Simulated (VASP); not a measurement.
Input:

```
CELL_PARAMETERS angstrom
      0.00000     2.81726     2.81726
      2.81726     0.00000     2.81726
      2.81726     2.81726     0.00000
ATOMIC_POSITIONS crystal
  Zn 0.00000 0.00000 0.00000
  Se 0.25000 0.25000 0.25000
```

Level of theory: PBEsol GGA, VASP's PBE PAW potentials (set 64) (plane waves; VASP 6.6.1). Numerical set-up: 480 eV cut-off, 8×8×8 Γ-centred mesh, Gaussian smearing of 0.050 eV, potentials Zn Se.

Each row applies one change to this cell, which was relaxed at other settings and keeps the small stress of the first row; at a fixed cut-off the stress holds a Pulay part, so it need not integrate to ΔE exactly. Stress is in GPa, positive when the cell is compressed; gaps are those on the k-mesh, and 0.00 means metallic.

```csv
change,ΔE (meV/atom),σxx,σyy,σzz,"largest shear component, with its sign (GPa)",gap (eV)
none,0.0,0.20,0.20,0.20,0.00,1.24
uniaxial strain of +4.0 % along y,___,___,___,___,___,___
biaxial strain of -3.0 % in the xy plane,21.4,5.16,5.16,4.07,0.00,1.45
uniaxial strain of +3.0 % along z,4.5,-1.26,-1.26,-2.39,0.00,1.08
uniaxial strain of -2.0 % along z,___,___,___,___,___,___
shear strain γ_xz = +0.5 %,0.1,0.21,0.21,0.21,-0.30,1.23
shear strain γ_xz = -2.0 % with the ions relaxed,1.1,0.21,0.20,0.21,0.79,1.18
```

Task: Fill in the missing entries.

Result: 
- uniaxial strain of -2.0 % along z, ΔE (meV/atom): 3.2
- uniaxial strain of -2.0 % along z, σxx: 1.37
- uniaxial strain of -2.0 % along z, σyy: 1.37
- uniaxial strain of -2.0 % along z, σzz: 2.05
- uniaxial strain of -2.0 % along z, largest shear component, with its sign (GPa): 0.00
- uniaxial strain of -2.0 % along z, gap (eV): 1.27
- uniaxial strain of +4.0 % along y, ΔE (meV/atom): 8.4
- uniaxial strain of +4.0 % along y, σxx: -1.68
- uniaxial strain of +4.0 % along y, σyy: -3.22
- uniaxial strain of +4.0 % along y, σzz: -1.68
- uniaxial strain of +4.0 % along y, largest shear component, with its sign (GPa): 0.00
- uniaxial strain of +4.0 % along y, gap (eV): 1.03

Failed runs are left out, and for metals the shear rows, which the mesh's noise covers.

The compound is ZnSe in the zinc blende structure.
